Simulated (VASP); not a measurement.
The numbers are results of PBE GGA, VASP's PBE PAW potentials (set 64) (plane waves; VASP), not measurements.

Input for VASP

### INCAR
```
LWAVE=F
ISMEAR=0
LHYPERFINE=T
PREC=Normal
NELMIN=4
LASPH=T   ! aspherical one-centre terms
ENCUT=400
EDIFF=1E-6   ! SCF stop (eV)
LORBIT=11   ! lm-projected
ISPIN=2
MAGMOM=216*0.0046
SIGMA=0.05   ! width (eV)
GGA=PE
LCHARG=F
NELECT=863.0
NUPDOWN=1
ISYM=0
SYSTEM=CSi215
LREAL=Auto   ! projection in real space or not
NELM=100   ! most electronic steps
ALGO=Fast
```

File KPOINTS:
```
Automatic mesh
0
Gamma
1 1 1
0 0 0
```

POSCAR:
```
CSi215
32.8112240
  0.5000000015   0.0000000000   0.0000000000
  0.0000000000   0.5000000015   0.0000000000
  0.0000000000   0.0000000000   0.5000000015
Si C
215 1
Cartesian
  0.3333711079   0.4999711391   0.4999716716
  0.3750211362   0.0416666910   0.0416531365
  0.4166988671   0.0833251372   0.4999770257
  0.4583358395   0.1250329080   0.0417030642
  0.4167024095   0.4999778092   0.0833232758
  0.4583205441   0.0417240405   0.1250305659
  0.1667043883   0.0003702022   0.0003482197
  0.2082213076   0.0424978534   0.0424896195
  0.2499653098   0.0834573263   0.0001217031
  0.2916180353   0.1250697857   0.0418095073
  0.3332358143   0.1667073488   0.0001194137
  0.3741784273   0.2084262172   0.0424886215
  0.4162969942   0.2499292041   0.0003406448
  0.4583305472   0.2916164555   0.0417032829
  0.2499768986   0.0001057152   0.0834309455
  0.2916522868   0.0417811752   0.1250228790
  0.3333431592   0.0833251743   0.0833155091
  0.3748950689   0.1250781497   0.1250051837
  0.4165891115   0.1667107376   0.0833879206
  0.4583325739   0.2083283511   0.1250500927
  0.3332470240   0.0001298865   0.1667037803
  0.3741748370   0.0425085668   0.2084101778
  0.4165460598   0.0834229702   0.1666877125
  0.4583227388   0.1250598143   0.2083294229
  0.4163007302   0.0003661967   0.2499296403
  0.4583218534   0.0417151415   0.2916270651
  0.4999837673   0.4999722887   0.4999888066
  0.0416505825   0.0416568899   0.0416446509
  0.0834060039   0.0834076658   0.0001093558
  0.1250993339   0.1251091611   0.0419113004
  0.1667224553   0.1667247380   0.0001293548
  0.2082920491   0.2083092154   0.0420106992
  0.2499213173   0.2499230506   0.0001906962
  0.2915286022   0.2915367093   0.0419796719
  0.3332314847   0.3332272212   0.0001442540
  0.3750183489   0.3750169418   0.0416104791
  0.4166966069   0.4166971940   0.4999827222
  0.4583355404   0.4583457158   0.0416499031
  0.0834057577   0.0001140347   0.0834096536
  0.1250830415   0.0419251113   0.1251271710
  0.1666903048   0.0847583249   0.0847636528
  0.2084495891   0.1272011012   0.1272067524
  0.2500265205   0.1666062022   0.0836163137
  0.2894145426   0.2081851183   0.1272477829
  0.3318767678   0.2498785817   0.0847916837
  0.3746996775   0.2915251665   0.1251282210
  0.4165251490   0.3332495219   0.0834230880
  0.4583572244   0.3749699967   0.1250365189
  0.1667284333   0.0001389290   0.1667305280
  0.2082976042   0.0419903909   0.2083053910
  0.2500310232   0.0835820773   0.1665823934
  0.2893869137   0.1272519010   0.2081180775
  0.3330965423   0.1666222532   0.1665801679
  0.3747027498   0.2083172625   0.2083140632
  0.4165227489   0.2499359507   0.1667369523
  0.4583331851   0.2915936719   0.2083329504
  0.2499139303   0.0001962349   0.2499119397
  0.2915307034   0.0419983227   0.2915271758
  0.3318691677   0.0847929350   0.2498617094
  0.3746881424   0.1251104335   0.2914999752
  0.4165186944   0.1667327345   0.2499278684
  0.4583293177   0.2083293557   0.2916074977
  0.3332220831   0.0001592535   0.3332269771
  0.3750139875   0.0416263457   0.3750233432
  0.4165141916   0.0834303275   0.3332437485
  0.4583325872   0.1250419837   0.3749738550
  0.4166961903   0.4999670552   0.4166892684
  0.4583371187   0.0416513586   0.4583421265
  0.0003491739   0.1667128779   0.0003406002
  0.0424745257   0.2082234248   0.0424775454
  0.0834385383   0.2499749078   0.0001090432
  0.1250346470   0.2916514039   0.0417761443
  0.1667033197   0.3332517396   0.0001077507
  0.2084150293   0.3741919612   0.0424822591
  0.2499283900   0.4163032456   0.0003336802
  0.2916156198   0.4583359879   0.0416971093
  0.0001126438   0.0834077877   0.0834105803
  0.0419153199   0.1250877953   0.1251202744
  0.0847276424   0.1667119616   0.0847441578
  0.1271661835   0.2085032097   0.1271942921
  0.1665780048   0.2500655013   0.0835973706
  0.2081249573   0.2894632211   0.1272290949
  0.2498676219   0.3318955388   0.0847818374
  0.2915255291   0.3747026776   0.1251133317
  0.3332450000   0.4165310797   0.0834215850
  0.3749612584   0.4583715167   0.1250370805
  0.0003385348   0.0003550723   0.1667071885
  0.0424694477   0.0424820772   0.2082490552
  0.0847149639   0.0847239630   0.1667468419
  0.1271837558   0.1272057333   0.2085369327
  0.1726595387   0.1727086604   0.1727271523
  0.2439045191   0.2439794277   0.1727449117
  0.2894458066   0.2894758874   0.2085601481
  0.3318936021   0.3318989667   0.1667709631
  0.3741857163   0.3741880250   0.2082783042
  0.4162904161   0.4163070840   0.1667431022
  0.4583268575   0.4583372427   0.2083439640
  0.0834292373   0.0001010487   0.2499906299
  0.1250130397   0.0417342280   0.2916872349
  0.1665727677   0.0835634185   0.2500831035
  0.2081370994   0.1272389231   0.2894000293
  0.2439004989   0.1727462164   0.2438851001
  0.2894409236   0.2085441101   0.2894265137
  0.3331524482   0.2500875263   0.2500713329
  0.3749675649   0.2916633503   0.2916691982
  0.4165868826   0.3332669440   0.2499875891
  0.4583461838   0.3749591311   0.2916431145
  0.1666988995   0.0000906920   0.3332780858
  0.2084163710   0.0425083788   0.3741819504
  0.2498621965   0.0848039076   0.3318636962
  0.2915074104   0.1251153042   0.3747005684
  0.3318503388   0.1667853867   0.3318498690
  0.3741658037   0.2082637547   0.3741704618
  0.4165937610   0.2499898774   0.3332697080
  0.4583491066   0.2916288943   0.3749609099
  0.2499282374   0.0003716088   0.4163078369
  0.2916204909   0.0417269061   0.4583408672
  0.3332377785   0.0834287039   0.4165276046
  0.3749417759   0.1250387118   0.4583655079
  0.4162666076   0.1667459884   0.4162997911
  0.4583156520   0.2083393194   0.4583155759
  0.4999704379   0.3333735597   0.4999695698
  0.0416532912   0.3750277407   0.0416463148
  0.0833235559   0.4167094505   0.4999778863
  0.1250342135   0.4583578291   0.0416953481
  0.0001056428   0.2499790674   0.0834334791
  0.0417450023   0.2916737397   0.1250287803
  0.0833134566   0.3333625975   0.0833091987
  0.1250002715   0.3749903778   0.1249997002
  0.1666934670   0.4166056015   0.0833785299
  0.2083378148   0.4583396285   0.1250518115
  0.0001299824   0.1667257319   0.1667303063
  0.0419854641   0.2083060236   0.2083114141
  0.0835685648   0.2500717984   0.1665841127
  0.1272370945   0.2894587700   0.2081100145
  0.1665614739   0.3331493580   0.1665630870
  0.2083204145   0.3747292945   0.2083176634
  0.2499308877   0.4165238032   0.1667404206
  0.2916089749   0.4583500960   0.2083377517
  0.0001106136   0.0834514737   0.2499842765
  0.0417376562   0.1250488535   0.2916898156
  0.0835630252   0.1665923091   0.2500848303
  0.1272312939   0.2081888685   0.2894216092
  0.1727146409   0.2439857762   0.2439057965
  0.2085588154   0.2894700458   0.2894379540
  0.2500935496   0.3332047852   0.2500836363
  0.2916821601   0.3749970068   0.2916840126
  0.3332810455   0.4166037508   0.2499876033
  0.3749700717   0.4583631407   0.2916405597
  0.4999725709   0.4999682340   0.3333729157
  0.0416571001   0.0416626777   0.3750353406
  0.0833127829   0.0833195361   0.3333683009
  0.1250460484   0.1250844531   0.3748777736
  0.1665963566   0.1666390280   0.3330640243
  0.2083293702   0.2083269836   0.3747034101
  0.2500829309   0.2500782361   0.3331512888
  0.2916697621   0.2916568235   0.3749658232
  0.3333299247   0.3333326965   0.3333329300
  0.3750113150   0.3749984735   0.3750135955
  0.4166976106   0.4166944298   0.3333383081
  0.4583291862   0.4583320270   0.3750263835
  0.0833249060   0.4999751478   0.4167075337
  0.1250353887   0.0417327179   0.4583245574
  0.1666905604   0.0834292302   0.4165538564
  0.2083284928   0.1250573569   0.4583273394
  0.2499344142   0.1667258393   0.4165308768
  0.2916046678   0.2083289105   0.4583401607
  0.3332601774   0.2499868233   0.4165894890
  0.3749584140   0.2916287547   0.4583430392
  0.4167019050   0.3333376012   0.4166930750
  0.4583270026   0.3750292189   0.4583290523
  0.4999744913   0.4167087478   0.0833240912
  0.0416966021   0.4583530710   0.1250288565
  0.0000982297   0.3332667798   0.1667064028
  0.0424879637   0.3741870503   0.2084137152
  0.0833760894   0.4165942209   0.1667013412
  0.1250593494   0.4583367818   0.2083321014
  0.0001821772   0.2499210287   0.2499154248
  0.0419706599   0.2915408074   0.2915271153
  0.0847873495   0.3318868365   0.2498702794
  0.1251129039   0.3747064362   0.2915235682
  0.1667350907   0.4165232768   0.2499308359
  0.2083341518   0.4583473644   0.2916048324
  0.0000755182   0.1667130533   0.3332836541
  0.0424950715   0.2084284430   0.3741919573
  0.0847923097   0.2498832445   0.3318762980
  0.1251359323   0.2915257096   0.3747064506
  0.1667790942   0.3318928400   0.3318832164
  0.2082802224   0.3741899194   0.3741904349
  0.2499871634   0.4166091564   0.3332852377
  0.2916406135   0.4583713024   0.3749769049
  0.4999743138   0.0833270184   0.4167025938
  0.0417174724   0.1250336822   0.4583317653
  0.0834039757   0.1667068679   0.4165736936
  0.1250582798   0.2083231679   0.4583295414
  0.1667339195   0.2499388892   0.4165296290
  0.2083391419   0.2915886523   0.4583431794
  0.2499792914   0.3332596764   0.4165816787
  0.2916399205   0.3749573383   0.4583418737
  0.3333419693   0.4166949618   0.4166896608
  0.3750262617   0.4583290410   0.4583279421
  0.0003366816   0.4162931722   0.2499335769
  0.0416959670   0.4583213426   0.2916261829
  0.0001458231   0.3332273870   0.3332274033
  0.0416129700   0.3750133920   0.3750217442
  0.0834211205   0.4165210863   0.3332512764
  0.1250410713   0.4583549449   0.3749757719
  0.0003443622   0.2499283202   0.4162984814
  0.0417114725   0.2916227035   0.4583322538
  0.0834224447   0.3332497558   0.4165214019
  0.1250396623   0.3749602938   0.4583671566
  0.1667464745   0.4162935505   0.4163080210
  0.2083366440   0.4583491873   0.4583340193
  0.4999786422   0.4166966604   0.4166895576
  0.0416497019   0.4583439539   0.4583408456
  0.2082896322   0.2083528346   0.2082997332
```

POTCAR, in this order: Si C (PBE.64 set). Program: vasp_gam. Read from the step before: WAVECAR.

The run wrote:

**OSZICAR**
```
       N       E                     dE             d eps       ncg     rms          rms(c)
DAV:   1    -0.117665394042E+04   -0.11767E+04   -0.20092E-04  2772   0.285E-02    0.128E-02
RMM:   2    -0.117665389953E+04    0.40881E-04   -0.10479E-04  2321   0.719E-03    0.379E-03
RMM:   3    -0.117665390204E+04   -0.25024E-05   -0.68714E-05  2373   0.425E-03    0.349E-03
RMM:   4    -0.117665390126E+04    0.77613E-06   -0.38707E-06  1829   0.183E-03
   1 F= -.11766539E+04 E0= -.11766346E+04  d E =-.385650E-01  mag=     1.0000
```

**OUTCAR**
```
------------------------ aborting loop because EDIFF is reached ----------------------------------------
  FORCE on cell =-STRESS in cart. coord.  units (eV):
  Direction    XX          YY          ZZ          XY          YZ          ZX
  --------------------------------------------------------------------------------------
  Total      -21.9208796    -21.9188449    -21.9197438      0.0367647      0.0159711      0.0013691
  in kB       -7.9541036     -7.9533654     -7.9536916      0.0133402      0.0057952      0.0004968
  external PRESSURE =      -7.9537202 kB  Pullay stress =       0.0000000 kB
  volume of cell :     4415.47
      direct lattice vectors                 reciprocal lattice vectors
    16.405612051  0.000000000  0.000000000     0.060954751  0.000000000  0.000000000
     0.000000000 16.405612051  0.000000000     0.000000000  0.060954751  0.000000000
     0.000000000  0.000000000 16.405612051     0.000000000  0.000000000  0.060954751
 POSITION                                       TOTAL-FORCE (eV/Angst)
 -----------------------------------------------------------------------------------
     10.93831     16.40467     16.40468        -0.008799      0.006309      0.001486
     12.30490      1.36714      1.36669        -0.004197      0.003114      0.008453
     13.67240      2.73400     16.40486        -0.001752      0.008574      0.001734
     15.03856      4.10248      1.36833         0.005710      0.010711      0.005073
     13.67252     16.40488      2.73394        -0.003105      0.007402      0.006389
     15.03806      1.36902      4.10241         0.004241      0.003195      0.013073
      5.46978      0.01215      0.01143        -0.001283     -0.000376     -0.004134
      6.83200      1.39441      1.39414         0.005463      0.004384      0.008353
      8.20167      2.73834      0.00399         0.002047      0.000468     -0.001780
      9.56834      4.10369      1.37182         0.007674     -0.006031     -0.006834
     10.93387      5.46987      0.00392        -0.005201      0.000127      0.006909
     12.27725      6.83872      1.39410        -0.000761     -0.005052      0.000153
     13.65921      8.20048      0.01118         0.001335     -0.000613     -0.000938
     15.03839      9.56829      1.36834        -0.007325     -0.009798      0.007032
      8.20205      0.00347      2.73747        -0.001397      0.001451     -0.000370
      9.56947      1.37089      4.10215        -0.001502     -0.002133      0.001655
     10.93740      2.73400      2.73368         0.004786      0.005516     -0.001076
     12.30077      4.10397      4.10157         0.000154     -0.008097     -0.004807
     13.66880      5.46998      2.73606        -0.004280     -0.000733     -0.000993
     15.03845      6.83551      4.10305        -0.000768      0.003819      0.010446
     10.93424      0.00426      5.46976        -0.005963      0.000009     -0.000185
     12.27713      1.39476      6.83819        -0.000532     -0.002441     -0.002100
     13.66739      2.73721      5.46923         0.001573      0.004907     -0.002390
     15.03813      4.10337      6.83554        -0.000483      0.004808     -0.000701
     13.65934      0.01202      8.20050        -0.001074     -0.003091     -0.004005
     15.03810      1.36872      9.56864        -0.000447      0.009149     -0.012616
     16.40508     16.40470     16.40524         0.007033      0.014515      0.005500
      1.36661      1.36681      1.36641         0.006389      0.003609      0.009720
      2.73665      2.73671      0.00359         0.005003      0.005979      0.000744
      4.10466      4.10498      1.37516         0.004522      0.006193     -0.003817
      5.47037      5.47044      0.00424         0.004055      0.002444     -0.003820
      6.83432      6.83488      1.37842         0.001082      0.002126     -0.010700
      8.20022      8.20028      0.00626        -0.005062     -0.010212     -0.005077
      9.56541      9.56568      1.37740        -0.004551     -0.003828      0.007924
     10.93373     10.93359      0.00473        -0.007477     -0.006822      0.001625
     12.30481     12.30476      1.36529        -0.009620     -0.007755      0.010870
     13.67233     13.67234     16.40505        -0.007319     -0.006208      0.003711
     15.03855     15.03888      1.36658        -0.000222     -0.003981      0.005083
      2.73664      0.00374      2.73677         0.004524      0.004158      0.003226
      4.10413      1.37561      4.10558         0.009708     -0.008802      0.002736
      5.46931      2.78102      2.78120         0.009913      0.003495      0.003158
      6.83949      4.17362      4.17381         0.001770      0.011016      0.012549
      8.20368      5.46655      2.74355         0.001986      0.002083      0.006631
      9.49605      6.83081      4.17516         0.000866      0.003781     -0.000550
     10.88928      8.19882      2.78212        -0.009721     -0.007271      0.007496
     12.29436      9.56530      4.10561         0.003972     -0.009200      0.003332
     13.66670     10.93432      2.73721         0.000532     -0.005933      0.001701
     15.03926     12.30322      4.10260        -0.007659     -0.005424      0.012822
      5.47056      0.00456      5.47063         0.000266     -0.007095     -0.001538
      6.83450      1.37776      6.83475        -0.000298     -0.004000      0.003594
      8.20382      2.74243      5.46577         0.002281      0.004971     -0.006014
      9.49514      4.17529      6.82861         0.014351     -0.003160      0.003683
     10.92931      5.46708      5.46570        -0.016989     -0.001702      0.006566
     12.29446      6.83514      6.83504         0.003508      0.003953      0.002490
     13.66662      8.20070      5.47084         0.011542     -0.006972      0.000947
     15.03847      9.56755      6.83566         0.002625     -0.000715      0.002573
      8.19998      0.00644      8.19992        -0.001350     -0.008212      0.000205
      9.56548      1.37802      9.56536        -0.008782      0.003433     -0.006793
     10.88903      2.78216      8.19827        -0.016828      0.013022     -0.015203
     12.29398      4.10503      9.56447         0.002570      0.013002     -0.003272
     13.66649      5.47071      8.20044         0.009492      0.003886     -0.001226
     15.03835      6.83554      9.56800         0.002617      0.005432     -0.009758
     10.93342      0.00523     10.93358        -0.004269      0.002565     -0.005789
     12.30467      1.36581     12.30497        -0.008346      0.004644     -0.010017
     13.66634      2.73745     10.93414        -0.000234      0.001524     -0.003448
     15.03845      4.10278     12.30335        -0.003272      0.010309     -0.005283
     13.67231     16.40453     13.67208        -0.007666      0.012719     -0.003774
     15.03860      1.36663     15.03877        -0.000048      0.000621     -0.001951
      0.01146      5.47005      0.01118        -0.004486     -0.004397     -0.003744
      1.39364      6.83207      1.39374         0.004586      0.010872      0.007437
      2.73772      8.20198      0.00358         0.000517     -0.002574     -0.003009
      4.10254      9.56944      1.37073        -0.001934      0.003816     -0.001481
      5.46974     10.93440      0.00354         0.003007     -0.006227      0.005131
      6.83835     12.27770      1.39389        -0.005366      0.000419      0.000350
      8.20046     13.65942      0.01095        -0.000463      0.001535     -0.000589
      9.56827     15.03856      1.36813        -0.010606     -0.008781      0.006964
      0.00370      2.73671      2.73680        -0.000755      0.004815      0.002326
      1.37529      4.10428      4.10535        -0.006675      0.010776      0.003754
      2.78002      5.47002      2.78056         0.008830      0.007510      0.008660
      4.17248      6.84125      4.17340         0.004631     -0.005617      0.005659
      5.46563      8.20496      2.74293        -0.000218     -0.000470      0.003557
      6.82883      9.49764      4.17454         0.004235     -0.000737      0.000421
      8.19846     10.88990      2.78180        -0.009409     -0.011387      0.008067
      9.56531     12.29445      4.10512        -0.011510      0.004856      0.009286
     10.93418     13.66689      2.73716        -0.003200      0.001096      0.000065
     12.30294     15.03973      4.10262        -0.009256     -0.006929      0.013494
      0.01111      0.01165      5.46987        -0.002852      0.001438     -0.001441
      1.39347      1.39389      6.83291         0.003297     -0.000307      0.008731
      2.77960      2.77990      5.47117         0.016156      0.016330      0.012026
      4.17305      4.17378      6.84235         0.002062     -0.002466     -0.006466
      5.66517      5.66678      5.66739         0.000213      0.000768     -0.010552
      8.00281      8.00526      5.66797         0.001514     -0.006826     -0.005810
      9.49707      9.49806      6.84311         0.000583      0.003682     -0.007873
     10.88984     10.89001      5.47196        -0.010768     -0.010064      0.008241
     12.27749     12.27757      6.83387        -0.005744     -0.005398      0.003100
     13.65900     13.65954      5.47105         0.002471      0.000988     -0.000979
...
```
(Selected blocks of OUTCAR.)

File OUTCAR:
```
 val. band max:        5.6048507756   @ k =   0.0000   0.0000   0.0000

 cond. band min:       6.3014085495   @ k =   0.0000   0.0000   0.0000


 Fermi energy:         5.8766617470

 spin component 1

 k-point     1 :       0.0000    0.0000    0.0000
  band No.  band energies     occupation
      1      -7.1235      1.00000
      2      -6.1595      1.00000
      3      -5.7212      1.00000
      4      -5.7202      1.00000
      5      -5.7202      1.00000
      6      -5.7138      1.00000
      7      -5.7137      1.00000
      8      -5.6128      1.00000
      9      -5.2754      1.00000
     10      -5.2753      1.00000
     11      -5.2752      1.00000
     12      -5.2612      1.00000
     13      -5.2606      1.00000
     14      -5.2605      1.00000
     15      -5.2583      1.00000
     16      -5.2582      1.00000
     17      -5.2581      1.00000
     18      -5.2571      1.00000
     19      -5.2570      1.00000
     20      -5.0547      1.00000
     21      -4.8589      1.00000
     22      -4.8588      1.00000
     23      -4.8573      1.00000
     24      -4.8547      1.00000
     25      -4.8364      1.00000
     26      -4.8364      1.00000
     27      -4.8359      1.00000
     28      -4.6390      1.00000
     29      -4.3350      1.00000
     30      -4.3349      1.00000
     31      -4.3327      1.00000
     32      -4.3221      1.00000
     33      -4.3219      1.00000
     34      -4.2620      1.00000
     35      -3.9998      1.00000
     36      -3.9996      1.00000
     37      -3.9986      1.00000
     38      -3.9620      1.00000
     39      -3.9618      1.00000
     40      -3.9563      1.00000
     41      -3.9560      1.00000
     42      -3.9559      1.00000
     43      -3.9546      1.00000
     44      -3.9542      1.00000
     45      -3.9540      1.00000
     46      -3.9529      1.00000
     47      -3.9474      1.00000
     48      -3.9472      1.00000
     49      -3.9471      1.00000
...
```

At this cut-off the stress carries a Pulay error, which pulls relaxed volumes low. The cell is charged, with a uniform compensating background.  The supercell is sampled at Γ alone, which is coarse: total energies, pressure and levels can be off, energies of defects by several tenths of an eV.

The cell is a supercell with a defect, built from Si (diamond): C_Si, charge +1. Carbon has as many valence electrons as silicon, so the missing electron leaves a hole at the top of the valence band, spread over the whole cell, not a charge state localised on the defect.
